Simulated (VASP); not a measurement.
Consider the following.

```
MgTe
1.0
    4.21111     0.00000     0.00000
   -2.10555     3.64692     0.00000
    0.00000     0.00000     6.84316
Mg Te
2 2
Cartesian
 -2.10555   3.64692   3.42158
 -2.10555   3.64692   0.00000
  0.00000   2.43128   1.71079
  2.10556   1.21564   5.13237
```

All values below come from r2SCAN meta-GGA, VASP's PBE PAW potentials (set 64) (plane waves; VASP 6.6.1). Numerical set-up: 400 eV cut-off, 7×7×4 Γ-centred mesh, tetrahedra with Blöchl corrections, potentials Mg Te.

Unless said otherwise, spin-orbit coupling is left out, though it shifts the bands of the heavy elements here.

Give the energies of bands 3 to 11 at the high-symmetry points, in eV from the valence-band maximum.

| band | Γ | M | K | A | L | H |
|---|---|---|---|---|---|---|
| 3 | -4.95 | -4.70 | -4.68 | -2.96 | -4.67 | -3.99 |
| 4 | -0.63 | -3.66 | -2.89 | -2.96 | -4.67 | -3.99 |
| 5 | -0.63 | -2.97 | -2.87 | -0.39 | -1.53 | -3.70 |
| 6 | -0.17 | -1.96 | -2.87 | -0.39 | -1.53 | -3.70 |
| 7 | -0.17 | -1.88 | -2.23 | -0.39 | -1.40 | -0.75 |
| 8 | 0.00 | -0.62 | -2.23 | -0.39 | -1.40 | -0.75 |
| 9 | 2.68 | 2.72 | 1.34 | 3.58 | 2.65 | 3.94 |
| 10 | 3.52 | 2.89 | 6.29 | 3.58 | 2.65 | 3.94 |
| 11 | 5.64 | 3.85 | 6.65 | 5.48 | 4.08 | 3.98 |

The gap is indirect, 1.34 eV, from the valence maximum at Γ to the conduction minimum at K.

The structure comes from a computed database's MgTe entry (P6_3/mmc); how it stands against other phases isn't given here. It was relaxed first.
